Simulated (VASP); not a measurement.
Computed with rev-vdW-DF2, VASP's PBE PAW potentials (set 64) (plane waves; VASP 6.6.1).

VASP input:

**INCAR**
```
SYSTEM=Ba
PREC=Accurate; ENCUT=520; LREAL=F
LASPH=T
EDIFF=1E-7; NELM=100; ALGO=Normal
LMAXMIX=4
ISMEAR=1; SIGMA=0.1
GGA=MK; LUSE_VDW=T; AGGAC=0.0
PARAM1=0.1234568; PARAM2=0.7114; ZAB_VDW=-1.8867
ISIF=2
LWAVE=F; LCHARG=F
```

**KPOINTS**
```
Automatic mesh
0
Gamma
11 11 11
0 0 0
```

File POSCAR:
```
Ba
1
   -2.4860230232     2.4860230232     2.4860230232
    2.4860230232    -2.4860230232     2.4860230232
    2.4860230232     2.4860230232    -2.4860230232
Ba
1
Direct
  1.0000000000   0.0000000000   0.0000000000
```

POTCAR, in this order: Ba_sv (PBE.64 set). Program: vasp_std.

The resulting files:

### OSZICAR
```
       N       E                     dE             d eps       ncg     rms          rms(c)
DAV:   1     0.595132838594E+02    0.59513E+02   -0.44181E+03  1008   0.917E+02
DAV:   2     0.245398254188E+01   -0.57059E+02   -0.56308E+02  1184   0.153E+02
DAV:   3     0.645120250674E-01   -0.23895E+01   -0.23504E+01  1337   0.359E+01
DAV:   4     0.354408274711E-02   -0.60968E-01   -0.60967E-01  1549   0.471E+00
DAV:   5     0.306313615624E-02   -0.48095E-03   -0.48072E-03  1444   0.319E-01    0.171E+00
DAV:   6     0.254554388903E-02   -0.51759E-03   -0.29032E-03  1405   0.682E-01    0.103E+00
DAV:   7     0.158112727718E-03   -0.23874E-02   -0.95828E-03  1126   0.128E+00    0.564E-02
DAV:   8    -0.189279641290E-03   -0.34739E-03   -0.58531E-04  1502   0.257E-01    0.301E-02
DAV:   9    -0.191112425568E-03   -0.18328E-05   -0.12532E-05  1481   0.292E-02    0.605E-03
DAV:  10    -0.192128963590E-03   -0.10165E-05   -0.54859E-06  1420   0.163E-02    0.129E-03
DAV:  11    -0.192186049276E-03   -0.57086E-07   -0.23455E-07  1260   0.323E-03
   1 F= -.19218605E-03 E0= -.78942499E-03  d E =0.179172E-02
```

**OUTCAR**
```
------------------------ aborting loop because EDIFF is reached ----------------------------------------
  FORCE on cell =-STRESS in cart. coord.  units (eV):
  Direction    XX          YY          ZZ          XY          YZ          ZX
  --------------------------------------------------------------------------------------
  Total       -0.1122326     -0.1122326     -0.1122326     -0.0000000     -0.0000000      0.0000000
  in kB       -2.9258631     -2.9258631     -2.9258631     -0.0000000     -0.0000000      0.0000000
  external PRESSURE =      -2.9258631 kB  Pullay stress =       0.0000000 kB
  volume of cell :       61.46
      direct lattice vectors                 reciprocal lattice vectors
    -2.486023023  2.486023023  2.486023023     0.000000000  0.201124445  0.201124445
     2.486023023 -2.486023023  2.486023023     0.201124445  0.000000000  0.201124445
     2.486023023  2.486023023 -2.486023023     0.201124445  0.201124445  0.000000000
 POSITION                                       TOTAL-FORCE (eV/Angst)
 -----------------------------------------------------------------------------------
      0.00000      0.00000      0.00000         0.000000      0.000000      0.000000
 -----------------------------------------------------------------------------------
    total drift:                                0.000000      0.000000      0.000000
  FREE ENERGIE OF THE ION-ELECTRON SYSTEM (eV)
  ---------------------------------------------------
  free  energy   TOTEN  =        -0.0001921860 eV

  energy  without entropy=       -0.0019839029  energy(sigma->0) =       -0.00078942
```
(Selected blocks of OUTCAR.)

OUTCAR:
```
 val. band max:        1.6148961742   @ k =   0.3636   0.2727  -0.0000

 cond. band min:       1.7029918976   @ k =  -0.4545   0.4545   0.2727


 Fermi energy:         1.6353655331

 k-point     1 :       0.0000    0.0000    0.0000
  band No.  band energies     occupation
      1     -27.1965      2.00000
      2     -12.1100      2.00000
      3     -12.1100      2.00000
      4     -12.1100      2.00000
      5      -1.1099      2.00000
      6       3.5014     -0.00000
      7       3.5014     -0.00000
      8       3.5014     -0.00000
      9       4.9255      0.00000

 k-point     2 :       0.0909    0.0000    0.0000
  band No.  band energies     occupation
      1     -27.1927      2.00000
      2     -12.1528      2.00000
      3     -12.1231      2.00000
      4     -12.1103      2.00000
      5      -0.9502      2.00000
      6       3.3722     -0.00000
      7       3.4304     -0.00000
      8       3.6637      0.00000
      9       4.7244      0.00000

 k-point     3 :       0.1818    0.0000    0.0000
  band No.  band energies     occupation
      1     -27.1825      2.00000
      2     -12.2648      2.00000
      3     -12.1578      2.00000
      4     -12.1111      2.00000
      5      -0.5109      2.00000
      6       3.0715     -0.00000
      7       3.1254     -0.00000
      8       4.1409      0.00000
      9       4.5861      0.00000

 k-point     4 :       0.2727    0.0000    0.0000
  band No.  band energies     occupation
      1     -27.1691      2.00000
      2     -12.4055      2.00000
      3     -12.2026      2.00000
      4     -12.1121      2.00000
      5       0.0755      2.00000
      6       2.7456     -0.00000
      7       2.7524     -0.00000
      8       4.7349      0.00000
      9       4.9060      0.00000

 k-point     5 :       0.3636    0.0000    0.0000
  band No.  band energies     occupation
      1     -27.1567      2.00000
      2     -12.5294      2.00000
      3     -12.2431      2.00000
...
```

Unless said otherwise, spin-orbit coupling is left out, though it shifts the bands of the heavy elements here.

The crystal is Ba in the bcc structure, a metal: the "val. band max" and "cond. band min" in the log are only the levels on the k-mesh nearest the Fermi energy, and the space between them is no band gap. This cell is one point of a volume scan, at 1.03 of the reference volume.
